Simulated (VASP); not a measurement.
# ZrAl₃₁N₃₁: excited state by fixed occupations

ZrAl₃₁N₃₁, defect, 63 atoms in the cell. PBE, excited states by fixed occupations; PAW potentials Al, N, Zr_sv (PBE set).

Electron moved: highest filled to lowest empty minority-spin level, shared evenly among levels of one energy; Spin moment (muB): 2.

## Input

INCAR.step1:
```
PREC = Normal
ENCUT = 400
EDIFF = 1E-6
NELM = 200
ALGO = Normal
ISMEAR = 0
SIGMA = 0.01
LREAL = Auto
LASPH = True
LMAXMIX = 4
LORBIT = 11
LWAVE = True
LCHARG = False
GGA = PE
ISYM = 0
ISPIN = 2
MAGMOM = 0.0317 0.0317 0.0317 0.0317 0.0317 0.0317 0.0317 0.0317 0.0317 0.0317 0.0317 0.0317 0.0317 0.0317 0.0317 0.0317 0.0317 0.0317 0.0317 0.0317 0.0317 0.0317 0.0317 0.0317 0.0317 0.0317 0.0317 0.0317 0.0317 0.0317 0.0317 0.0317 0.0317 0.0317 0.0317 0.0317 0.0317 0.0317 0.0317 0.0317 0.0317 0.0317 0.0317 0.0317 0.0317 0.0317 0.0317 0.0317 0.0317 0.0317 0.0317 0.0317 0.0317 0.0317 0.0317 0.0317 0.0317 0.0317 0.0317 0.0317 0.0317 0.0317 0.0317
NBANDS = 154
IBRION = 2
NSW = 80
EDIFFG = -0.01
NUPDOWN = 2
```

INCAR.step2, as INCAR.step1 but for:
```
- EDIFF = 1E-6
- ALGO = Normal
- ISMEAR = 0
- NBANDS = 154
- IBRION = 2
- NSW = 80
- EDIFFG = -0.01
- NUPDOWN = 2
+ EDIFF = 1E-5
+ ALGO = All
+ ISMEAR = -2
+ NBANDS = 156
+ ISTART = 1
+ LDIAG = False
+ FERWE = 131*1 25*0
+ FERDO = 128*1 1*0 1*1 26*0
```

INCAR.step3, as INCAR.step2 but for:
```
+ IBRION = 2
+ NSW = 40
+ EDIFFG = -0.03
+ POTIM = 0.2
```

INCAR.step4, as INCAR.step3 but for:
```
- EDIFF = 1E-5
- ALGO = All
- ISMEAR = -2
- LWAVE = True
- NBANDS = 156
- ISTART = 1
- LDIAG = False
- IBRION = 2
- NSW = 40
- EDIFFG = -0.03
- POTIM = 0.2
- FERWE = 131*1 25*0
- FERDO = 128*1 1*0 1*1 26*0
+ EDIFF = 1E-6
+ ALGO = Normal
+ ISMEAR = 0
+ LWAVE = False
+ NBANDS = 154
+ NUPDOWN = 2
```

KPOINTS:
```
k-points
0
Gamma
  1 1 1
```

POSCAR.step1:
```
ZrAl31N31
1.0
    8.8000000000      0.0000000000      0.0000000000
    0.0000000000      8.8000000000      0.0000000000
    0.0000000000      0.0000000000      8.8000000000
Al N Zr
31 31 1
Direct
   -0.0004341500      0.2500194900      0.2507639000
    0.2490779000      0.0000259600      0.2510920400
    0.2502209000      0.2504215800     -0.0003970800
    0.0003586400      0.0000633700      0.5016534800
    0.0008231800      0.2497230900      0.7472195300
    0.2508133200      0.0008582600      0.7489580600
    0.2477291300      0.2487024900      0.5010524900
   -0.0012099800      0.4994778100      0.0002504500
    0.0013913300      0.7499793700      0.2498859200
    0.2493763100      0.5018530100      0.2512113100
    0.2498919100      0.7484129800     -0.0008980600
    0.0006585000      0.4991801400      0.5010139500
    0.0004107500      0.7503325600      0.7507425500
    0.2505665800      0.4990282100      0.7496297400
    0.2526588800      0.7486274400      0.4994607400
    0.5012110200     -0.0001809800     -0.0009228700
    0.4984963900      0.2506091200      0.2511589700
    0.7515907900      0.0000611200      0.2511874900
    0.7488262000      0.2501909300     -0.0007697600
    0.5001975400      0.0008530800      0.5012156000
    0.4988751100      0.2514403300      0.7494609200
    0.7488343900     -0.0001938700      0.7483380100
    0.7500052000      0.2503292100      0.4997723100
    0.5006092800      0.4996424100      0.0000046000
    0.4983628800      0.7500484900      0.2490329100
    0.7494888900      0.4998935500      0.2502170200
    0.7481287900      0.7482233800     -0.0003431500
    0.5005390700      0.5004093700      0.5010145200
    0.5014785000      0.7505641300      0.7499774300
    0.7488278900      0.4989249200      0.7494691200
    0.7503039600      0.7502508400      0.5000048200
    0.1248264500      0.1257164700      0.1252367400
    0.1253384600      0.3753505000      0.3743792100
    0.3738285900      0.1255581000      0.3754735500
    0.3747499700      0.3745275700      0.1275891200
    0.1241372600      0.1247527900      0.6253017200
    0.1236883700      0.3751332200      0.8770429000
    0.3760612100      0.1257184100      0.8756732100
    0.3751272300      0.3760890800      0.6248228800
    0.1245195400      0.6251159600      0.1260292000
    0.1253754800      0.8757665200      0.3726998600
    0.3763557500      0.6276597700      0.3765169400
    0.3746390700      0.8740358600      0.1253153000
    0.1238784400      0.6258246300      0.6244029400
    0.3760916600      0.6265478800      0.8726906200
    0.3753327000      0.8742065000      0.6233979800
    0.6242984700      0.1247512100      0.1261746400
    0.6232711300      0.3761941100      0.3772932500
    0.8756789100      0.1256203900      0.3749847500
    0.8736647300      0.3756077600      0.1254363900
    0.6258313600      0.1279191400      0.6258270200
    0.6254837600      0.3767749200      0.8734713500
    0.8737014700      0.1245736300      0.8742557600
    0.8757885600      0.3746392700      0.6269772000
    0.6267277800      0.6258750800      0.1245613700
    0.6257010800      0.8759216600      0.3737879900
    0.8753963400      0.6258024000      0.3752459800
    0.8767853500      0.8763797300      0.1240618400
    0.6251414600      0.6240505400      0.6256585900
    0.6240146000      0.8760492200      0.8754410700
    0.8761032200      0.6248351300      0.8733451200
    0.8770066300      0.8748039000      0.6265644200
    0.0004888400      0.0007658100      0.0020792600
```

Commands (each step's output is kept before the next begins):
```
cat potpaw_PBE.64/Al/POTCAR potpaw_PBE.64/N/POTCAR potpaw_PBE.64/Zr_sv/POTCAR > POTCAR
cp INCAR.step1 INCAR
cp POSCAR.step1 POSCAR
mpirun -np 4 vasp_gam > vasp.out
cp CONTCAR POSCAR
cp INCAR.step2 INCAR
mpirun -np 4 vasp_gam > vasp.out
cp INCAR.step3 INCAR
mpirun -np 4 vasp_gam > vasp.out
cp CONTCAR POSCAR
rm WAVECAR CHG
cp INCAR.step4 INCAR
mpirun -np 4 vasp_gam > vasp.out
```

## Result

- Vertical excitation (eV): 2.33
- Zero-phonon line (eV): 1.92
- Vertical emission (eV): 1.52

Limits: The levels moved can belong to the host crystal rather than to the defect; other total spins weren't compared; the defect repeats every 8.8 Å, so neighbours still act on it; the other spin has levels only 0.4 eV apart, so lower excitations exist.

VASP 6.6.1 took 1115 s on 4 cores (Intel Xeon 6975P-C (Granite Rapids)), a shared host.
